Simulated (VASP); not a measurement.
Method: PBE GGA, VASP's PBE PAW potentials (set 64) (plane waves; VASP 6.6.1).

Input for VASP

**INCAR**
```
# general
SYSTEM   =  Li
PREC     =  Accurate
ENCUT    =  620
LREAL    =  .FALSE.
LASPH    =  .TRUE.

# electronic loop
EDIFF    =  1E-6
NELM     =  100
ALGO     =  Normal

# smearing
ISMEAR   =  1
SIGMA    =  0.1

# functional
GGA      =  PE

# ions
IBRION   =  2
NSW      =  40
ISIF     =  3
EDIFFG   =  -0.02
PSTRESS  =  300

# output
LWAVE    =  .FALSE.
LCHARG   =  .FALSE.
```

File KPOINTS:
```
Automatic mesh
0
Gamma
19 19 19
0 0 0
```

File POSCAR:
```
Li
1
   -1.3647953132     1.3647953132     1.3647953132
    1.3647953132    -1.3647953132     1.3647953132
    1.3647953132     1.3647953132    -1.3647953132
Li
1
Direct
  0.0000000000   0.0000000000   0.0000000000
```

POTCAR, in this order: Li_sv (PBE.64 set). Program: vasp_std.

Output

### OSZICAR
```
       N       E                     dE             d eps       ncg     rms          rms(c)
DAV:   1     0.153437828399E+01    0.15344E+01   -0.93531E+02  2265   0.513E+02
DAV:   2    -0.121776804555E+01   -0.27521E+01   -0.24942E+01  3160   0.612E+01
DAV:   3    -0.130565070643E+01   -0.87883E-01   -0.87491E-01  2560   0.849E+00
DAV:   4    -0.130722468083E+01   -0.15740E-02   -0.15735E-02  3000   0.768E-01
DAV:   5    -0.130724182272E+01   -0.17142E-04   -0.17142E-04  2670   0.481E-02    0.981E-01
DAV:   6    -0.131803104442E+01   -0.10789E-01   -0.23257E-03  2515   0.374E-01    0.631E-01
DAV:   7    -0.132587689559E+01   -0.78459E-02   -0.80357E-03  2310   0.714E-01    0.360E-02
DAV:   8    -0.132586865865E+01    0.82369E-05   -0.82503E-05  2545   0.102E-01    0.103E-02
DAV:   9    -0.132586943409E+01   -0.77545E-06   -0.60462E-06  2550   0.360E-02
   1 F= 0.57815813E+00 E0= 0.57819183E+00  d E =0.578158E+00
```

### OUTCAR
```
------------------------ aborting loop because EDIFF is reached ----------------------------------------
  FORCE on cell =-STRESS in cart. coord.  units (eV):
  Direction    XX          YY          ZZ          XY          YZ          ZX
  --------------------------------------------------------------------------------------
  Total        1.9063500      1.9063500      1.9063500      0.0000000      0.0000000     -0.0000000
  in kB      300.3659203    300.3659203    300.3659203      0.0000000      0.0000000     -0.0000000
  external PRESSURE =       0.3659203 kB  Pullay stress =     300.0000000 kB
  volume of cell :       10.17
      direct lattice vectors                 reciprocal lattice vectors
    -1.364795313  1.364795313  1.364795313     0.000000000  0.366355303  0.366355303
     1.364795313 -1.364795313  1.364795313     0.366355303  0.000000000  0.366355303
     1.364795313  1.364795313 -1.364795313     0.366355303  0.366355303  0.000000000
 POSITION                                       TOTAL-FORCE (eV/Angst)
 -----------------------------------------------------------------------------------
      0.00000      0.00000      0.00000         0.000000      0.000000      0.000000
 -----------------------------------------------------------------------------------
    total drift:                                0.000000     -0.000000      0.000000
  FREE ENERGIE OF THE ION-ELECTRON SYSTEM (eV)
  ---------------------------------------------------
  free  energy   TOTEN  =        -1.3258694341 eV

  energy  without entropy=       -1.3257683258  energy(sigma->0) =       -1.32583573
  enthalpy is  TOTEN    =         0.5781581286 eV   P V=        1.9040275627

 reached required accuracy - stopping structural energy minimisation
```
(Selected blocks of OUTCAR.)

The crystal is elemental Li, held by symmetry in the bcc structure, though lithium is fcc at this pressure. It was relaxed first under an external pressure of 30 GPa.
